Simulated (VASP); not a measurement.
Crystal: HfTaN3.

```
CELL_PARAMETERS angstrom
2.72000 1.57039 4.99333
-2.72000 1.57039 4.99333
0.00000 -3.14079 4.99333
ATOMIC_POSITIONS crystal
Hf 0.71900 0.71900 0.71900
Hf 0.21900 0.21900 0.21900
Ta 0.50000 0.50000 0.50000
Ta 0.00000 0.00000 0.00000
N 0.78000 0.38900 0.14200
N 0.14200 0.78000 0.38900
N 0.38900 0.14200 0.78000
N 0.88900 0.28000 0.64200
N 0.64200 0.88900 0.28000
N 0.28000 0.64200 0.88900
```

The cell was built by a generator and needn't be a form met in nature.

- Program: VASP 6.6.1
- Task: relaxation of cell and atoms
- Functional: PBE
- Potentials or basis: VASP PAW PBE potentials, release 64 (Hf_pv, Ta_pv, N)
- Cutoff: 520 eV
- k mesh: 3 × 3 × 3
- Occupations: gaussian, width 0.15 eV
- Spin: no spin polarisation

At the start: pressure -10.1 GPa; volume 12.80 Å³/atom.

**Question.** Where does the relaxation end?

**Answer.** Over 10 steps the energy falls by 53.7 meV/atom and the volume is 12.16 Å³/atom (-5.0 %); space group R3c (No. 161, to 0.05 Å).

Step by step:
| step | energy change (eV) | largest force (eV/Å) | pressure (GPa) | volume (Å³) |
| --- | --- | --- | --- | --- |
| 1 | 0.0000 | 0.9790 | -10.11 | 127.97 |
| 2 | 0.0154 | 0.7108 | 20.60 | 113.57 |
| 3 | -0.3459 | 0.8612 | 3.46 | 120.58 |
| 4 | -0.5004 | 0.4346 | 0.13 | 121.08 |
| 5 | -0.5038 | 0.3604 | 0.46 | 121.01 |
| 6 | -0.5239 | 0.1727 | -0.45 | 121.57 |
| 7 | -0.5318 | 0.1344 | -1.15 | 122.11 |
| 8 | -0.5290 | 0.1596 | 2.33 | 120.77 |
| 9 | -0.5355 | 0.0953 | 0.42 | 121.52 |
| 10 | -0.5372 | 0.0442 | 0.30 | 121.64 |

Final structure:
```
Hf Ta N
1.0
     2.69671    1.55695    4.82845
    -2.69671    1.55695    4.82845
     0.00000   -3.11389    4.82845
Hf Ta N
2 2 6
Cartesian
  0.0000 0.0000 10.3476
  0.0000 0.0000 3.1049
  0.0000 0.0000 7.2183
  0.0000 0.0000 14.4610
  1.0646 1.4519 6.3607
  -1.7897 0.1960 6.3607
  0.7251 -1.6479 6.3607
  1.6321 -0.1050 8.7749
  -0.7251 1.4660 8.7749
  -0.9070 -1.3610 8.7749
```

Caveat: the k mesh is coarse (spacing up to 0.47 Å⁻¹), so the values aren't converged.

Run time: the PBE cell relaxation behind this (10 atoms in its input) needed 65 s of wall time on 2 MPI ranks of Intel Xeon 6975P-C (Granite Rapids). Launch command: `mpirun -np 2 vasp_std > vasp.out`. The host was shared, so the time is rough.
